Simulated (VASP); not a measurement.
Consider the following.

```
Re
1.0
    1.37845    -2.38755     0.00000
    1.37845     2.38755     0.00000
    0.00000     0.00000     4.46652
Re
2
Cartesian
  1.37845   0.79585   1.11663
  1.37845  -0.79585   3.34989
```

Computed with r2SCAN meta-GGA, VASP's PBE PAW potentials (set 64) (plane waves; VASP). Run with 480 eV cut-off, 18×18×10 Γ-centred mesh, first-order Methfessel-Paxton smearing of 0.10 eV, potentials Re.

Each row applies one change to this cell, which was relaxed at other settings and keeps the small stress of the first row; at a fixed cut-off the stress holds a Pulay part, so it need not integrate to ΔE exactly. Stress is in GPa, positive when the cell is compressed.

```json
[
 {"change": "none", "ΔE (meV/atom)": "0.0", "σxx": "0.22", "σyy": "0.22", "σzz": "-0.44", "largest shear component, with its sign (GPa)": "0.00", "largest force (eV/Å)": "0.000"},
 {"change": "biaxial strain of +0.5 % in the xy plane", "ΔE (meV/atom)": "1.9", "σxx": "-4.44", "σyy": "-4.44", "σzz": "-2.65", "largest shear component, with its sign (GPa)": "0.00", "largest force (eV/Å)": "0.000"},
 {"change": "biaxial strain of -0.5 % in the xy plane", "ΔE (meV/atom)": "2.5", "σxx": "5.13", "σyy": "5.13", "σzz": "1.93", "largest shear component, with its sign (GPa)": "0.00", "largest force (eV/Å)": "0.000"},
 {"change": "biaxial strain of +1.0 % in the xy plane", "ΔE (meV/atom)": "8.0", "σxx": "-8.85", "σyy": "-8.85", "σzz": "-4.77", "largest shear component, with its sign (GPa)": "0.00", "largest force (eV/Å)": "0.000"},
 {"change": "biaxial strain of -1.0 % in the xy plane", "ΔE (meV/atom)": "9.6", "σxx": "10.36", "σyy": "10.36", "σzz": "4.34", "largest shear component, with its sign (GPa)": "0.00", "largest force (eV/Å)": "0.000"},
 {"change": "biaxial strain of +1.5 % in the xy plane", "ΔE (meV/atom)": "___", "σxx": "___", "σyy": "___", "σzz": "___", "largest shear component, with its sign (GPa)": "___", "largest force (eV/Å)": "___"},
 {"change": "biaxial strain of +2.0 % in the xy plane", "ΔE (meV/atom)": "31.8", "σxx": "-16.61", "σyy": "-16.61", "σzz": "-9.40", "largest shear component, with its sign (GPa)": "0.00", "largest force (eV/Å)": "0.000"},
 {"change": "biaxial strain of -2.0 % in the xy plane", "ΔE (meV/atom)": "___", "σxx": "___", "σyy": "___", "σzz": "___", "largest shear component, with its sign (GPa)": "___", "largest force (eV/Å)": "___"},
 {"change": "biaxial strain of +2.5 % in the xy plane", "ΔE (meV/atom)": "49.0", "σxx": "-20.11", "σyy": "-20.11", "σzz": "-11.64", "largest shear component, with its sign (GPa)": "0.00", "largest force (eV/Å)": "0.000"},
 {"change": "biaxial strain of -2.5 % in the xy plane", "ΔE (meV/atom)": "60.7", "σxx": "27.86", "σyy": "27.86", "σzz": "12.33", "largest shear component, with its sign (GPa)": "0.00", "largest force (eV/Å)": "0.000"},
 {"change": "biaxial strain of +3.0 % in the xy plane", "ΔE (meV/atom)": "69.4", "σxx": "-23.38", "σyy": "-23.38", "σzz": "-13.83", "largest shear component, with its sign (GPa)": "0.00", "largest force (eV/Å)": "0.000"},
 {"change": "biaxial strain of -3.0 % in the xy plane", "ΔE (meV/atom)": "88.5", "σxx": "34.50", "σyy": "34.50", "σzz": "14.99", "largest shear component, with its sign (GPa)": "0.00", "largest force (eV/Å)": "0.000"}
]
```

### Question
Complete the blanks.

### Answer

- biaxial strain of +1.5 % in the xy plane, ΔE (meV/atom): 18.1
- biaxial strain of +1.5 % in the xy plane, σxx: -12.89
- biaxial strain of +1.5 % in the xy plane, σyy: -12.89
- biaxial strain of +1.5 % in the xy plane, σzz: -7.05
- biaxial strain of +1.5 % in the xy plane, largest shear component, with its sign (GPa): 0.00
- biaxial strain of +1.5 % in the xy plane, largest force (eV/Å): 0.000
- biaxial strain of -2.0 % in the xy plane, ΔE (meV/atom): 38.5
- biaxial strain of -2.0 % in the xy plane, σxx: 21.64
- biaxial strain of -2.0 % in the xy plane, σyy: 21.64
- biaxial strain of -2.0 % in the xy plane, σzz: 9.65
- biaxial strain of -2.0 % in the xy plane, largest shear component, with its sign (GPa): 0.00
- biaxial strain of -2.0 % in the xy plane, largest force (eV/Å): 0.000

Failed runs are left out, and for metals the shear rows, which the mesh's noise covers.

The compound is Re in the hcp structure.
